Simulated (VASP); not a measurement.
# TiBO3 (Pm-3m) in VASP: notebook

Runs on TiBO3. Level: PBEsol. Tasks: single point, relaxation of cell and atoms.

All numbers are computed with VASP 6.6.1; they aren't measurements. Logs are shortened: lines on timing, memory, paths and dates and some standing lists are left out, and cuts for length are marked.

### Step 1. The cell of the first run

Symmetry: Pm-3m, No. 221, cubic system. The conventional cell has a = 3.815 Å, b = 3.815 Å, c = 3.815 Å, α = 90.00°, β = 90.00°, γ = 90.00°. Ti (site symmetry m-3m) has 6 O at 1.91 Å within 2.5 Å. B (site symmetry m-3m) has 12 O at 2.70 Å and 8 Ti at 3.30 Å within 3.6 Å. Within 2.5 Å of O (site symmetry 4/mmm) lie 2 Ti at 1.91 Å.

### Step 2. Single point, PBEsol

INCAR reads:

```
PREC     = Accurate       # precision mode
ENCUT    = 520            # plane-wave cutoff, eV
EDIFF    = 1E-6           # SCF threshold, eV
ISMEAR   = 0              # smearing method
SIGMA    = 0.1            # smearing width, eV
LREAL    = False          # projectors in reciprocal space
LASPH    = True           # aspherical terms in the spheres
NELM     = 60             # most SCF steps
ALGO     = Normal         # electronic algorithm
ISIF     = 2              # what is computed and relaxed
LWAVE    = False          # write WAVECAR
LCHARG   = False          # write CHGCAR
GGA      = PS             # functional
NBANDS   = 24             # bands
```

KPOINTS reads:

```
regular mesh
0
Gamma
  6 6 6
```

POSCAR reads:

```
TiBO3
1.0
    3.8154231156      0.0000000000      0.0000000000
    0.0000000000      3.8154231156      0.0000000000
    0.0000000000      0.0000000000      3.8154231156
Ti B O
1 1 3
Direct
    0.5000000000      0.5000000000      0.5000000000
    0.0000000000      0.0000000000      0.0000000000
    0.0000000000      0.5000000000      0.5000000000
    0.5000000000      0.0000000000      0.5000000000
    0.5000000000      0.5000000000      0.0000000000
```

Potentials or basis: VASP PAW PBE potentials, release 64 (Ti_sv, B, O).

Run with:

```sh
cat potpaw_PBE.64/Ti_sv/POTCAR potpaw_PBE.64/B/POTCAR potpaw_PBE.64/O/POTCAR > POTCAR
mpirun -np 1 vasp_std > vasp.out
```

OUTCAR:

```text
PREC = Accurate
   ENCUT = 520
   EDIFF = 1E-6
   ISMEAR = 0
   LREAL = False
   LASPH = True
   NELM = 60
   ISIF = 2
   GGA = PS

 ion  position               nearest neighbor table
   1  0.500  0.500  0.500-   3 1.91   4 1.91   5 1.91   5 1.91   4 1.91   3 1.91
   2  0.000  0.000  0.000-
   3  0.000  0.500  0.500-   1 1.91   1 1.91
   4  0.500  0.000  0.500-   1 1.91   1 1.91
   5  0.500  0.500  0.000-   1 1.91   1 1.91

  LATTYP: Found a simple cubic cell.
 ALAT       =     3.8154231156

  Lattice vectors:

 A1 = (   3.8154231156,   0.0000000000,   0.0000000000)
 A2 = (   0.0000000000,   3.8154231156,   0.0000000000)
 A3 = (   0.0000000000,   0.0000000000,   3.8154231156)

Analysis of symmetry for initial positions (statically):
=====================================================================
 Subroutine PRICEL returns:
 Original cell was already a primitive cell.

 Routine SETGRP: Setting up the symmetry group for a
 simple cubic supercell.

 Subroutine GETGRP returns: Found 48 space group operations
[... 9 lines left out ...]

 Routine SETGRP: Setting up the symmetry group for a
 simple cubic supercell.

 Subroutine GETGRP returns: Found 48 space group operations
[... 11 lines left out ...]
                                     Primitive cell

  volume of cell :      55.5428

  direct lattice vectors                    reciprocal lattice vectors
     3.815423116  0.000000000  0.000000000     0.262094129  0.000000000  0.000000000
     0.000000000  3.815423116  0.000000000     0.000000000  0.262094129  0.000000000
     0.000000000  0.000000000  3.815423116     0.000000000  0.000000000  0.262094129

  length of vectors
     3.815423116  3.815423116  3.815423116     0.262094129  0.262094129  0.262094129

  position of ions in fractional coordinates (direct lattice)
     0.500000000  0.500000000  0.500000000
     0.000000000  0.000000000  0.000000000
     0.000000000  0.500000000  0.500000000
     0.500000000  0.000000000  0.500000000
     0.500000000  0.500000000  0.000000000

  ion indices of the primitive-cell ions
   primitive index   ion index
                 1           1
                 2           2
                 3           3
                 4           4
                 5           5

----------------------------------------------------------------------------------------

 KPOINTS: regular mesh

Automatic generation of k-mesh.
 Grid dimensions read from file:
 generate k-points for:    6    6    6

 Generating k-lattice:

  Cartesian coordinates                     Fractional coordinates (reciprocal lattice)
     0.043682355  0.000000000  0.000000000     0.166666667  0.000000000  0.000000000
     0.000000000  0.043682355  0.000000000     0.000000000  0.166666667  0.000000000
     0.000000000  0.000000000  0.043682355     0.000000000  0.000000000  0.166666667

  Length of vectors
     0.043682355  0.043682355  0.043682355

  Shift w.r.t. Gamma in fractional coordinates (k-lattice)
     0.000000000  0.000000000  0.000000000

 Subroutine IBZKPT returns following result:
 ===========================================

 Found     20 irreducible k-points:

 Following reciprocal coordinates:
            Coordinates               Weight
  0.000000  0.000000  0.000000      1.000000
  0.166667  0.000000  0.000000      6.000000
  0.333333  0.000000  0.000000      6.000000
  0.500000  0.000000  0.000000      3.000000
  0.166667  0.166667  0.000000     12.000000
  0.333333  0.166667  0.000000     24.000000
[... 12 lines left out ...]
  0.500000  0.500000  0.333333      6.000000
  0.500000  0.500000  0.500000      1.000000
   k-points           NKPTS =     20   k-points in BZ     NKDIM =     20   number of bands    NBANDS=     24
   number of dos      NEDOS =    301   number of ions     NIONS =      5
   total plane-waves  NPLWV =  21952
   dimension x,y,z NGX =    28 NGY =   28 NGZ =   28
   dimension x,y,z NGXF=    56 NGYF=   56 NGZF=   56
   ions per type =               1   1   3
   NGX,Y,Z   is equivalent  to a cutoff of  12.20, 12.20, 12.20 a.u.
   NGXF,Y,Z  is equivalent  to a cutoff of  24.40, 24.40, 24.40 a.u.
 SYSTEM =  unknown system
   PREC   = accura    normal or accurate (medium, high low for compatibility)
   ISTART =      0    job   : 0-new  1-cont  2-samecut
   ICHARG =      2    charge: 1-file 2-atom 10-const
   ISPIN  =      1    spin polarized calculation?
   LNONCOLLINEAR =      F non collinear calculations
   LSORBIT =      F    spin-orbit coupling
   LASPH  =      T    aspherical Exc in radial PAW
   ENCUT  =  520.0 eV  38.22 Ry    6.18 a.u.   7.09  7.09  7.09*2*pi/ulx,y,z
   NELM   =     60;   NELMIN=  2; NELMDL= -5     # of ELM steps
   EDIFF  = 0.1E-05   stopping-criterion for ELM
   LREAL  =      F    real-space projection
   EDIFFG = 0.1E-04   stopping-criterion for IOM
   NSW    =      0    number of steps for IOM
   IBRION =     -1    ionic relax: 0-MD 1-quasi-New 2-CG
   NFREE  =      0    steps in history (QN), initial steepest desc. (CG)
   ISIF   =      2    stress and relaxation
   ISYM   =      2    0-nonsym 1-usesym 2-fastsym
   POTIM  = 0.5000    time-step for ionic-motion
   TEBEG  =    0.0;   TEEND  =   0.0 temperature during run
   PSTRESS=    0.0 pullay stress
   NELECT =      33.0000    total number of electrons
   NUPDOWN=      -1.0000    fix difference up-down
   EMIN   =  10.00;   EMAX   =-10.00  energy-range for DOS
   EFERMI =   0.00;   METHOD = LEGACY
   ISMEAR =     0;   SIGMA  =   0.10  broadening in eV -4-tet -1-fermi 0-gaus
   EFERMI_NEDOS =   21; number of points for ismear=-14 and -15
   IALGO  =     38    algorithm
   IMIX   =      4    mixing-type and parameters
     AMIX     =   0.40;   BMIX     =  1.00
     AMIX_MAG =   1.60;   BMIX_MAG =  1.00
  volume/ion in A,a.u.               =      11.11        74.96
  Fermi-wavevector in a.u.,A,eV,Ry     =   1.376269  2.600772 25.771031  1.894117
  Thomas-Fermi vector in A             =   2.501529
   LORBIT       =      0    0 simple, 1 ext, 2 COOP (PROOUT), +10 PAW based schemes
   GGA     = PS    functional components
   LHFCALC =     F    Hartree Fock is set to
   AEXX    =    0.0000 exact exchange contribution
   IVDW    =     0    specifies the selected vdW correction
   LEPSILON=     F    determine dielectric tensor
   LRPA    =     F    only Hartree local field effects (RPA)
 non-spin polarized calculation
 Gauss-broadening in eV      SIGMA  =   0.10
  energy-cutoff  :      520.00
  volume of cell :       55.54
 maximum number of plane-waves:      1518
   NGX = 15   NGY = 15   NGZ = 15

 number of electron      32.9999990 magnetization

 Free energy of the ion-electron system (eV)
  ---------------------------------------------------
  ext. energy  EPLUGINS =         0.00000000
  ---------------------------------------------------
  free energy    TOTEN  =       -35.12616337 eV

  energy without entropy =      -35.09931766  energy(sigma->0) =      -35.11274052

 E-fermi :   2.5196     XC(G=0): -11.0124

 val. band max:        2.4516546157   @ k =   0.5000   0.1667   0.1667
 cond. band min:       2.5336364244   @ k =   0.3333   0.3333   0.3333
 fundamental gap:      0.0819818088
 Fermi energy:         2.5196329405

 k-point     1 :       0.0000    0.0000    0.0000
  band No.  band energies     occupation
      1     -53.1372      2.00000
      2     -29.5283      2.00000
      3     -29.5283      2.00000
      4     -29.5283      2.00000
      5     -14.9331      2.00000
      6     -13.7842      2.00000
[... 16 lines left out ...]
     23       7.1513      0.00000
     24       7.6697      0.00000

 k-point     2 :       0.1667    0.0000    0.0000
  band No.  band energies     occupation
      1     -53.1367      2.00000
      2     -29.5536      2.00000
      3     -29.5273      2.00000
      4     -29.5273      2.00000
      5     -14.8122      2.00000
      6     -13.7761      2.00000
[... 16 lines left out ...]
     23       6.9910      0.00000
     24       7.6711      0.00000

 k-point     3 :       0.3333    0.0000    0.0000
  band No.  band energies     occupation
      1     -53.1355      2.00000
      2     -29.6039      2.00000
      3     -29.5253      2.00000
      4     -29.5253      2.00000
      5     -14.5944      2.00000
      6     -13.7609      2.00000
[... 16 lines left out ...]
     23       6.6765      0.00000
     24       7.6739      0.00000

 k-point     4 :       0.5000    0.0000    0.0000
  band No.  band energies     occupation
      1     -53.1350      2.00000
      2     -29.6287      2.00000
      3     -29.5244      2.00000
      4     -29.5244      2.00000
      5     -14.5010      2.00000
      6     -13.7534      2.00000
[... 16 lines left out ...]
     23       6.9962      0.00000
     24       7.6752      0.00000

 k-point     5 :       0.1667    0.1667    0.0000
  band No.  band energies     occupation
      1     -53.1361      2.00000
      2     -29.5529      2.00000
      3     -29.5524      2.00000
      4     -29.5263      2.00000
      5     -14.6858      2.00000
      6     -13.7279      2.00000
[... 16 lines left out ...]
     23       6.9167      0.00000
     24       8.0681      0.00000

 k-point     6 :       0.3333    0.1667    0.0000
  band No.  band energies     occupation
      1     -53.1350      2.00000
      2     -29.6028      2.00000
      3     -29.5506      2.00000
      4     -29.5244      2.00000
      5     -14.4618      2.00000
      6     -13.6940      2.00000
[... 16 lines left out ...]
     23       6.7867      0.00000
     24       8.1885      0.00000
[... 271 lines left out ...]
 k-point    17 :       0.3333    0.3333    0.3333
  band No.  band energies     occupation
      1     -53.1321      2.00000
      2     -29.5977      2.00000
      3     -29.5970      2.00000
      4     -29.5970      2.00000
      5     -13.7070      2.00000
      6     -13.3859      2.00000
[... 16 lines left out ...]
     23       7.6516      0.00000
     24      10.9267      0.00000

 k-point    18 :       0.5000    0.3333    0.3333
  band No.  band energies     occupation
      1     -53.1316      2.00000
      2     -29.6218      2.00000
      3     -29.5964      2.00000
      4     -29.5959      2.00000
      5     -13.5855      2.00000
      6     -13.3726      2.00000
[... 16 lines left out ...]
     23       7.8649      0.00000
     24      10.9160      0.00000

 k-point    19 :       0.5000    0.5000    0.3333
  band No.  band energies     occupation
      1     -53.1310      2.00000
      2     -29.6206      2.00000
      3     -29.6206      2.00000
      4     -29.5950      2.00000
      5     -13.4657      2.00000
      6     -13.2492      2.00000
[... 16 lines left out ...]
     23       8.0714      0.00000
     24      11.2143      0.00000

 k-point    20 :       0.5000    0.5000    0.5000
  band No.  band energies     occupation
      1     -53.1304      2.00000
      2     -29.6194      2.00000
      3     -29.6194      2.00000
      4     -29.6194      2.00000
      5     -13.2334      2.00000
      6     -13.2334      2.00000
[... 16 lines left out ...]
     23       8.1897      0.00000
     24      11.9246      0.00000

------------------------ aborting loop because EDIFF is reached ----------------------------------------

  FORCE on cell =-STRESS in cart. coord.  units (eV):
  Direction    XX          YY          ZZ          XY          YZ          ZX
  --------------------------------------------------------------------------------------
  -------------------------------------------------------------------------------------
  Total        0.1134326      0.1134326      0.1134326      0.0000000     -0.0000000      0.0000000
  in kB        3.2720522      3.2720522      3.2720522      0.0000000     -0.0000000      0.0000000
  external PRESSURE =       3.2720522 kB  Pullay stress =       0.0000000 kB

 VOLUME and BASIS-vectors are now :
 -----------------------------------------------------------------------------
  energy-cutoff  :      520.00
  volume of cell :       55.54
      direct lattice vectors                 reciprocal lattice vectors
     3.815423116  0.000000000  0.000000000     0.262094129  0.000000000  0.000000000
     0.000000000  3.815423116  0.000000000     0.000000000  0.262094129  0.000000000
     0.000000000  0.000000000  3.815423116     0.000000000  0.000000000  0.262094129

 POSITION                                       TOTAL-FORCE (eV/Angst)
 -----------------------------------------------------------------------------------
      1.90771      1.90771      1.90771         0.000000      0.000000      0.000000
      0.00000      0.00000      0.00000         0.000000      0.000000      0.000000
      0.00000      1.90771      1.90771         0.000000      0.000000      0.000000
      1.90771      0.00000      1.90771         0.000000      0.000000      0.000000
      1.90771      1.90771      0.00000         0.000000      0.000000      0.000000
 -----------------------------------------------------------------------------------
    total drift:                                0.000000      0.000000      0.000000

  FREE ENERGIE OF THE ION-ELECTRON SYSTEM (eV)
  ---------------------------------------------------
  free  energy   TOTEN  =       -35.1261633717 eV

  energy  without entropy=      -35.0993176633  energy(sigma->0) =      -35.11274052
```

Wall time 42 s (1 thread of Intel Xeon 8259CL, shared host); peak memory 0.17 GiB.

Results:

* Free energy: -35.1262 eV
* Pressure: 0.3 GPa

Levels at points of the mesh, in eV from the Fermi level:
```tsv
k point	band 13	band 14	band 15	band 16	band 17	band 18	band 19	band 20
(0.00, 0.00, 0.00)	-0.81	-0.81	-0.40	-0.40	-0.40	2.60	2.60	2.60
(0.50, 0.00, 0.00)	-2.26	-1.24	-0.40	-0.40	0.55	2.45	2.66	4.00
(0.50, 0.50, 0.00)	-2.28	-2.28	-1.44	-0.73	0.30	3.15	3.93	3.93
(0.50, 0.50, 0.50)	-4.23	-3.08	0.32	0.32	0.32	3.98	3.98	3.98
```

Caveat: the PAW data sets were made with another functional, which shifts forces and pressure a little; an odd number of electrons without spin polarisation forces a metal; a magnetic or distorted state may lie lower; semilocal functionals often make such compounds metallic where correlation or magnetic order opens a gap, which also shifts bond lengths.

(Part 1 of 2 ends here.)
